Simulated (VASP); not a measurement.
## From VASP inputs to the unnamed code: GaAs (distorted zincblende)

INCAR

```
NSW = 0
NELM = 120
EDIFF = 1E-7
ISMEAR = -1
NBANDS = 16
PREC = Accurate
LASPH = .TRUE.
ISIF = 2
LCHARG = .TRUE.
LWAVE = .FALSE.
SIGMA = 0.02
GGA = PE
IBRION = -1
LREAL = .FALSE.
LELF = .TRUE.
ENCUT = 520
```

KPOINTS

```
KPOINTS created by Atomic Simulation Environment
0
Gamma
6 6 6
0 0 0
```

POSCAR

```
Ga As
 1.0000000000000000
    -0.0904000000000000    2.9097000000000000    2.8841000000000001
     2.7658999999999998   -0.0282000000000000    2.8218999999999999
     2.7909999999999999    2.8727000000000000   -0.0534000000000000
 Ga  As
   1   1
Cartesian
  0.0752938900000000  2.8084943099999999  2.6995222299999999
  1.2227534600000001  1.6461577700000001  1.4068605100000000
```

VASP ran with the recommended PBE PAW datasets (18 valence electrons in the cell).

Question: Write an unnamed-code input for this cell and level of theory.

Answer: 

```yaml
crystal:
  lattice:
    - [-0.0904, 2.9097, 2.8841]
    - [2.7659, -0.0282, 2.8219]
    - [2.791, 2.8727, -0.0534]
  atoms:
    - { symbol: Ga, position: [0.923, 0.0141, 0.0429] }
    - { symbol: As, position: [0.3089, 0.1878, 0.262] }
kpoints:
  mp_grid: { grid: [6, 6, 6] }
hamiltonian:
  xc: pbe
scf:
  occupations: { method: fermi_dirac, width: 0.02 }
  n_extra_bands: 4
output:
  forces: true
  stress: true
  eigenvalues: true
```

Other inputs would serve too.

```tsv
	VASP	unnamed code
gap between bands v and c on the k mesh	-0.40 eV (bands overlap: a metal)	-0.39 eV (bands overlap: a metal)
least direct gap on the k mesh	0.19 eV	0.19 eV
pressure	7.7 GPa	7.5 GPa
largest force	6.43 eV/Å	6.40 eV/Å
```

Datasets and cutoffs are each program's own. VASP's cell holds 18 valence electrons and the unnamed code's 28. The unnamed code's stress includes a Pulay correction; VASP's doesn't.

Time and hardware: the PBE single point behind this (2 atoms in its input) took 2.2 min of wall time on one MPI rank of Intel Xeon Platinum 8488C. Launch command: `mpirun -np 1 vasp_std`. The host was shared with other jobs, which can slow a run.
